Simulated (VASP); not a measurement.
Calculation: LDA (Ceperley-Alder, Perdew-Zunger), VASP's LDA PAW potentials (set 64) (plane waves; VASP).

VASP ran on this input.

File KPOINTS:
```
Automatic mesh
0
Gamma
14 14 14
0 0 0
```

POSCAR:
```
ZrN
1
    0.0000000000     2.2180457615     2.2180457615
    2.2180457615     0.0000000000     2.2180457615
    2.2180457615     2.2180457615    -0.0000000000
Zr N
1 1
Direct
  0.0000000000   0.0000000000   1.0000000000
  0.5000000000   0.5000000000   0.5000000000
```

**INCAR**
```
SYSTEM = ZrN
PREC = Accurate
ENCUT = 620
EDIFF = 1E-6
NELM = 100
ALGO = Normal
LREAL = .FALSE.
LASPH = .TRUE.
ISMEAR = 1
SIGMA = 0.1
LMAXMIX = 4
LWAVE = .FALSE.
LCHARG = .FALSE.
IBRION = 2
ISIF = 3
NSW = 40
EDIFFG = -0.02
PSTRESS = 200
```

POTCAR, in this order: Zr_sv N (LDA.64 set). Program: vasp_std.

Task: What does the run give for the energy per atom (σ→0) and band gap (on the k-mesh)?

Result: 
```json
{
  "energy per atom (σ→0)": "-11.165 eV/atom",
  "band gap (on the k-mesh)": "none (metal, semimetal or under 0.01 eV)"
}
```

**OSZICAR**
```
...
DAV:   7    -0.223569207122E+02    0.93873E-01   -0.89726E-01  3240   0.831E+00    0.821E+00
DAV:   8    -0.223339848145E+02    0.22936E-01   -0.13763E-01  2824   0.362E+00    0.107E+00
DAV:   9    -0.223313867416E+02    0.25981E-02   -0.28358E-02  3268   0.121E+00    0.394E-01
DAV:  10    -0.223313052633E+02    0.81478E-04   -0.28947E-03  2852   0.655E-01    0.243E-01
DAV:  11    -0.223312758893E+02    0.29374E-04   -0.24887E-04  2748   0.207E-01    0.563E-02
DAV:  12    -0.223312715416E+02    0.43476E-05   -0.88796E-06  3384   0.357E-02    0.554E-03
DAV:  13    -0.223312714669E+02    0.74782E-07   -0.48163E-07  1616   0.893E-03
   1 F= -.19606934E+02 E0= -.19606613E+02  d E =-.196069E+02
```

The compound is ZrN in the rock salt structure. It was relaxed first under an external pressure of 20 GPa. F and E0 in the last line of OSZICAR include the pressure–volume term, so they are enthalpies; the energy per atom leaves that term out. The electron count is odd and the run is not spin-polarised, which forces a metal.
